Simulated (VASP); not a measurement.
# Be2Ru2N (I4/mmm) in VASP: single point with PBE

Aim: the single point of Be2Ru2N with PBE.

Everything below comes from runs of VASP 6.6.1. Logs are shortened: lines on timing, memory, paths and dates and some standing lists are left out, and cuts for length are marked.

**1. The crystal as given**

It takes space group I4/mmm (No. 139, tetragonal). The conventional cell has a = 3.487 Å, b = 3.487 Å, c = 8.038 Å, α = 90.00°, β = 90.00°, γ = 90.00°. Ru (site symmetry -4m2) has 4 Be at 2.01 Å as nearest neighbours. N (site symmetry 4/mmm) is surrounded by 8 Ru at 2.66 Å and 10 Be at 2.66 to 3.01 Å. Be (site symmetry 4mm) is surrounded by 1 Be at 2.01 Å and 4 Ru at 2.01 Å.

The cell was built by a generator and needn't be a form met in nature.

**2. Single point, PBE**

INCAR

```
SYSTEM = Be2Ru2N
PREC = Accurate
ENCUT = 520
EDIFF = 1E-7
ISMEAR = -1
SIGMA = 0.1
LREAL = .False.
LASPH = .True.
NELM = 100
ALGO = Fast
ISIF = 2
LWAVE = .False.
LCHARG = .False.
GGA = PE
NBANDS = 26
```

KPOINTS

```
Automatic mesh
0
Gamma
  11 11 11
  0 0 0
```

POSCAR

```
Be2Ru2N
1.0
    0.0000000000      3.4870011500      0.0000000000
    3.4870011500      0.0000000000      0.0000000000
    1.7435005700      1.7435005700     -4.0188452500
Ru N Be
2 1 2
Direct
    0.7500000000      0.2500000000      0.5000000000
    0.2500000000      0.7500000000      0.5000000000
    0.0000000000      0.0000000000      0.0000000000
    0.3750000000      0.3750000000      0.2500000000
    0.6250000000      0.6250000000      0.7500000000
```

Potentials or basis: VASP PAW PBE potentials, release 64 (Ru_pv, N, Be).

Run with:

```bash
$ cat potpaw_PBE.64/Ru_pv/POTCAR potpaw_PBE.64/N/POTCAR potpaw_PBE.64/Be/POTCAR > POTCAR
$ mpirun -np 1 vasp_std > vasp.out
```

OUTCAR:

```text
SYSTEM = Be2Ru2N
   PREC = Accurate
   ENCUT = 520
   EDIFF = 1E-7
   ISMEAR = -1
   LREAL = .False.
   LASPH = .True.
   NELM = 100
   ISIF = 2
   GGA = PE

 ion  position               nearest neighbor table
   1  0.750  0.250  0.500-   4 2.01   5 2.01   4 2.01   5 2.01   2 2.47   2 2.47   2 2.47   2 2.47

   2  0.250  0.750  0.500-   4 2.01   5 2.01   4 2.01   5 2.01   1 2.47   1 2.47   1 2.47   1 2.47

   3  0.000  0.000  0.000-
   4  0.375  0.375  0.250-   5 2.01   2 2.01   1 2.01   2 2.01   1 2.01
   5  0.625  0.625  0.750-   4 2.01   2 2.01   1 2.01   1 2.01   2 2.01

  LATTYP: Found a body centered tetragonal cell.
 ALAT       =     3.4870011500
 C/A-ratio  =     2.3050438340

  Lattice vectors:

 A1 = (  -1.7435005700,   1.7435005800,   4.0188452500)
 A2 = (   1.7435005800,  -1.7435005700,   4.0188452500)
 A3 = (   1.7435005700,   1.7435005700,  -4.0188452500)

Analysis of symmetry for initial positions (statically):
=====================================================================
 Subroutine PRICEL returns:
 Original cell was already a primitive cell.

 Routine SETGRP: Setting up the symmetry group for a
 body centered tetragonal supercell.

 Subroutine GETGRP returns: Found 16 space group operations
 (whereof 16 operations were pure point group operations)
 out of a pool of 16 trial point group operations.

The static configuration has the point symmetry D_4h.

Analysis of symmetry for dynamics (positions and initial velocities):
=====================================================================
 Subroutine PRICEL returns:
 Original cell was already a primitive cell.

 Routine SETGRP: Setting up the symmetry group for a
 body centered tetragonal supercell.

 Subroutine GETGRP returns: Found 16 space group operations
 (whereof 16 operations were pure point group operations)
 out of a pool of 16 trial point group operations.

The dynamic configuration has the point symmetry D_4h.

 Subroutine INISYM returns: Found 16 space group operations
 (whereof 16 operations are pure point group operations),
 and found     1 'primitive' translations

----------------------------------------------------------------------------------------

                                     Primitive cell

  volume of cell :      48.8659

  direct lattice vectors                    reciprocal lattice vectors
     0.000000000  3.487001150  0.000000000     0.000000000  0.286779372  0.124413847
     3.487001150  0.000000000  0.000000000     0.286779372  0.000000000  0.124413847
     1.743500570  1.743500570 -4.018845250     0.000000000  0.000000000 -0.248827695

  length of vectors
     3.487001150  3.487001150  4.714944922     0.312603924  0.312603924  0.248827695

  position of ions in fractional coordinates (direct lattice)
     0.750000000  0.250000000  0.500000000
     0.250000000  0.750000000  0.500000000
     0.000000000  0.000000000  0.000000000
     0.375000000  0.375000000  0.250000000
     0.625000000  0.625000000  0.750000000

  ion indices of the primitive-cell ions
   primitive index   ion index
                 1           1
                 2           2
                 3           3
                 4           4
                 5           5

----------------------------------------------------------------------------------------

 KPOINTS: Automatic mesh

Automatic generation of k-mesh.
 Grid dimensions read from file:
 generate k-points for:   11   11   11

 Generating k-lattice:

  Cartesian coordinates                     Fractional coordinates (reciprocal lattice)
     0.000000000  0.026070852  0.011310350     0.090909091  0.000000000  0.000000000
     0.026070852  0.000000000  0.011310350     0.000000000  0.090909091  0.000000000
     0.000000000  0.000000000 -0.022620700     0.000000000  0.000000000  0.090909091

  Length of vectors
     0.028418539  0.028418539  0.022620700

  Shift w.r.t. Gamma in fractional coordinates (k-lattice)
     0.000000000  0.000000000  0.000000000

 Subroutine IBZKPT returns following result:
 ===========================================

 Found    126 irreducible k-points:

 Following reciprocal coordinates:
            Coordinates               Weight
  0.000000  0.000000  0.000000      1.000000
  0.090909  0.000000  0.000000      8.000000
  0.181818  0.000000  0.000000      8.000000
  0.272727  0.000000  0.000000      8.000000
  0.363636  0.000000  0.000000      8.000000
  0.454545  0.000000  0.000000      8.000000
[... 16 lines left out ...]
 -0.272727  0.181818 -0.000000     16.000000
 -0.181818  0.181818  0.000000      4.000000
 [... further k-points ...]
   k-points           NKPTS =    126   k-points in BZ     NKDIM =    126   number of bands    NBANDS=     26
   number of dos      NEDOS =    301   number of ions     NIONS =      5
   total plane-waves  NPLWV =  28224
   dimension x,y,z NGX =    28 NGY =   28 NGZ =   36
   dimension x,y,z NGXF=    56 NGYF=   56 NGZF=   72
   ions per type =               2   1   2
   NGX,Y,Z   is equivalent  to a cutoff of  13.35, 13.35, 12.69 a.u.
   NGXF,Y,Z  is equivalent  to a cutoff of  26.70, 26.70, 25.39 a.u.
 SYSTEM =  Be2Ru2N
   PREC   = accura    normal or accurate (medium, high low for compatibility)
   ISTART =      0    job   : 0-new  1-cont  2-samecut
   ICHARG =      2    charge: 1-file 2-atom 10-const
   ISPIN  =      1    spin polarized calculation?
   LNONCOLLINEAR =      F non collinear calculations
   LSORBIT =      F    spin-orbit coupling
   LASPH  =      T    aspherical Exc in radial PAW
   ENCUT  =  520.0 eV  38.22 Ry    6.18 a.u.   6.48  6.48  8.77*2*pi/ulx,y,z
   NELM   =    100;   NELMIN=  2; NELMDL= -5     # of ELM steps
   EDIFF  = 0.1E-06   stopping-criterion for ELM
   LREAL  =      F    real-space projection
   EDIFFG = 0.1E-05   stopping-criterion for IOM
   NSW    =      0    number of steps for IOM
   IBRION =     -1    ionic relax: 0-MD 1-quasi-New 2-CG
   NFREE  =      0    steps in history (QN), initial steepest desc. (CG)
   ISIF   =      2    stress and relaxation
   ISYM   =      2    0-nonsym 1-usesym 2-fastsym
   POTIM  = 0.5000    time-step for ionic-motion
   TEBEG  =    0.0;   TEEND  =   0.0 temperature during run
   PSTRESS=    0.0 pullay stress
   NELECT =      37.0000    total number of electrons
   NUPDOWN=      -1.0000    fix difference up-down
   EMIN   =  10.00;   EMAX   =-10.00  energy-range for DOS
   EFERMI =   0.00;   METHOD = LEGACY
   ISMEAR =    -1;   SIGMA  =   0.10  broadening in eV -4-tet -1-fermi 0-gaus
   EFERMI_NEDOS =   21; number of points for ismear=-14 and -15
   IALGO  =     68    algorithm
   IMIX   =      4    mixing-type and parameters
     AMIX     =   0.40;   BMIX     =  1.00
     AMIX_MAG =   1.60;   BMIX_MAG =  1.00
  volume/ion in A,a.u.               =       9.77        65.95
  Fermi-wavevector in a.u.,A,eV,Ry     =   1.492131  2.819718 30.292753  2.226455
  Thomas-Fermi vector in A             =   2.604698
   LORBIT       =      0    0 simple, 1 ext, 2 COOP (PROOUT), +10 PAW based schemes
   GGA     = PE    functional components
   LHFCALC =     F    Hartree Fock is set to
   AEXX    =    0.0000 exact exchange contribution
   IVDW    =     0    specifies the selected vdW correction
   LEPSILON=     F    determine dielectric tensor
   LRPA    =     F    only Hartree local field effects (RPA)
 non-spin polarized calculation
 RMM-DIIS sequential band-by-band and
  energy-cutoff  :      520.00
  volume of cell :       48.87
 maximum number of plane-waves:      1339
 NGX is ok and might be reduce to    28
   NGX = 13   NGY = 13   NGZ = 17

 number of electron      37.0000006 magnetization

 Free energy of the ion-electron system (eV)
  ---------------------------------------------------
  ext. energy  EPLUGINS =         0.00000000
  ---------------------------------------------------
  free energy    TOTEN  =       -24.50916218 eV

  energy without entropy =      -24.36915441  energy(sigma->0) =      -24.43915830

 E-fermi :   9.8338     XC(G=0): -12.7135

 val. band max:        9.8327134149   @ k =  -0.4545   0.0000   0.2727
 cond. band min:       9.8367107383   @ k =   0.2727   0.0000   0.0000
 fundamental gap:      0.0039973234
 Fermi energy:         9.8337708887

 k-point     1 :       0.0000    0.0000    0.0000
  band No.  band energies     occupation
      1     -33.4332      2.00000
      2     -33.4332      2.00000
      3     -32.7484      2.00000
      4     -32.4512      2.00000
      5     -32.3097      2.00000
      6     -32.3097      2.00000
[... 18 lines left out ...]
     25      16.4725      0.00000
     26      17.7648      0.00000

 k-point     2 :       0.0909    0.0000    0.0000
  band No.  band energies     occupation
      1     -33.4140      2.00000
      2     -33.4118      2.00000
      3     -32.7427      2.00000
      4     -32.4575      2.00000
      5     -32.3364      2.00000
      6     -32.3339      2.00000
[... 18 lines left out ...]
     25      16.5021      0.00000
     26      17.3397      0.00000

 k-point     3 :       0.1818    0.0000    0.0000
  band No.  band energies     occupation
      1     -33.3573      2.00000
      2     -33.3490      2.00000
      3     -32.7258      2.00000
      4     -32.4762      2.00000
      5     -32.4131      2.00000
      6     -32.4043      2.00000
[... 18 lines left out ...]
     25      16.5269      0.00000
     26      17.1645      0.00000

 k-point     4 :       0.2727    0.0000    0.0000
  band No.  band energies     occupation
      1     -33.2655      2.00000
      2     -33.2491      2.00000
      3     -32.6989      2.00000
      4     -32.5337      2.00000
      5     -32.5141      2.00000
      6     -32.5025      2.00000
[... 18 lines left out ...]
     25      16.8892      0.00000
     26      17.6491      0.00000

 k-point     5 :       0.3636    0.0000    0.0000
  band No.  band energies     occupation
      1     -33.1433      2.00000
      2     -33.1192      2.00000
      3     -32.6790      2.00000
      4     -32.6641      2.00000
      5     -32.6531      2.00000
      6     -32.5403      2.00000
[... 18 lines left out ...]
     25      16.7879      0.00000
     26      18.4912      0.00000

 k-point     6 :       0.4545    0.0000    0.0000
  band No.  band energies     occupation
      1     -32.9978      2.00000
      2     -32.9687      2.00000
      3     -32.8388      2.00000
      4     -32.8091      2.00000
      5     -32.6240      2.00000
      6     -32.5816      2.00000
[... 427 lines left out ...]
 k-point    21 :      -0.4545    0.1818   -0.0000
  band No.  band energies     occupation
      1     -33.3489      2.00000
      2     -33.2201      2.00000
      3     -32.6196      2.00000
      4     -32.5873      2.00000
      5     -32.5868      2.00000
      6     -32.4485      2.00000
[... 18 lines left out ...]
     25      16.6290      0.00000
     26      17.7997      0.00000

 k-point    22 :      -0.3636    0.1818    0.0000
  band No.  band energies     occupation
      1     -33.4396      2.00000
      2     -33.0614      2.00000
      3     -32.7485      2.00000
      4     -32.6528      2.00000
      5     -32.5522      2.00000
      6     -32.3432      2.00000
[... 18 lines left out ...]
     25      16.6457      0.00000
     26      17.1808      0.00000

 k-point    23 :      -0.2727    0.1818   -0.0000
  band No.  band energies     occupation
      1     -33.4859      2.00000
      2     -32.9175      2.00000
      3     -32.8858      2.00000
      4     -32.6824      2.00000
      5     -32.5214      2.00000
      6     -32.2820      2.00000
[... 18 lines left out ...]
     25      16.5779      0.00000
     26      16.8153      0.00000

 k-point    24 :      -0.1818    0.1818    0.0000
  band No.  band energies     occupation
      1     -33.4858      2.00000
      2     -33.0823      2.00000
      3     -32.7081      2.00000
      4     -32.7055      2.00000
      5     -32.4971      2.00000
      6     -32.2720      2.00000
[... 18 lines left out ...]
     25      16.3777      0.00000
     26      16.6588      0.00000

 [... further k-points ...]

------------------------ aborting loop because EDIFF is reached ----------------------------------------

  FORCE on cell =-STRESS in cart. coord.  units (eV):
  Direction    XX          YY          ZZ          XY          YZ          ZX
  --------------------------------------------------------------------------------------
  -------------------------------------------------------------------------------------
  Total       23.3515097     23.3515097      9.2932797      0.0000000      0.0000000      0.0000000
  in kB      765.6320079    765.6320079    304.7011744      0.0000000      0.0000004      0.0000004
  external PRESSURE =     611.9883967 kB  Pullay stress =       0.0000000 kB

 VOLUME and BASIS-vectors are now :
 -----------------------------------------------------------------------------
  energy-cutoff  :      520.00
  volume of cell :       48.87
      direct lattice vectors                 reciprocal lattice vectors
     0.000000000  3.487001150  0.000000000     0.000000000  0.286779372  0.124413847
     3.487001150  0.000000000  0.000000000     0.286779372  0.000000000  0.124413847
     1.743500570  1.743500570 -4.018845250     0.000000000  0.000000000 -0.248827695

 POSITION                                       TOTAL-FORCE (eV/Angst)
 -----------------------------------------------------------------------------------
      1.74350      3.48700     -2.00942         0.000000      0.000000      0.000000
      3.48700      1.74350     -2.00942        -0.000000     -0.000000      0.000000
      0.00000      0.00000      0.00000        -0.000000     -0.000000      0.000000
      1.74350      1.74350     -1.00471         0.000000      0.000000      3.178559
      3.48700      3.48700     -3.01413        -0.000000     -0.000000     -3.178559
 -----------------------------------------------------------------------------------
    total drift:                                0.000000      0.000000     -0.000000

  FREE ENERGIE OF THE ION-ELECTRON SYSTEM (eV)
  ---------------------------------------------------
  free  energy   TOTEN  =       -24.5091621810 eV

  energy  without entropy=      -24.3691544111  energy(sigma->0) =      -24.43915830
```

Wall time 79 s (1 thread of Intel Xeon 6975P-C (Granite Rapids), shared host); peak memory 0.27 GiB.

Results:

```
Free energy            : -24.5092 eV
Pressure               : 61.2 GPa
Largest force          : 3.179 eV/Å
Band gap on the k mesh : none (metal or under the smearing width)
```

Forces on the atoms (eV/Å):
```
Ru   0.000  0.000  0.000
Ru   0.000  0.000  0.000
N    0.000  0.000  0.000
Be   0.000  0.000  3.179
Be   0.000  0.000 -3.179
```

Caveat: the pressure on the cell as given is tens of GPa; forces of over 1 eV/Å show positions far from the minimum, so gaps and moduli don't describe the material at rest.
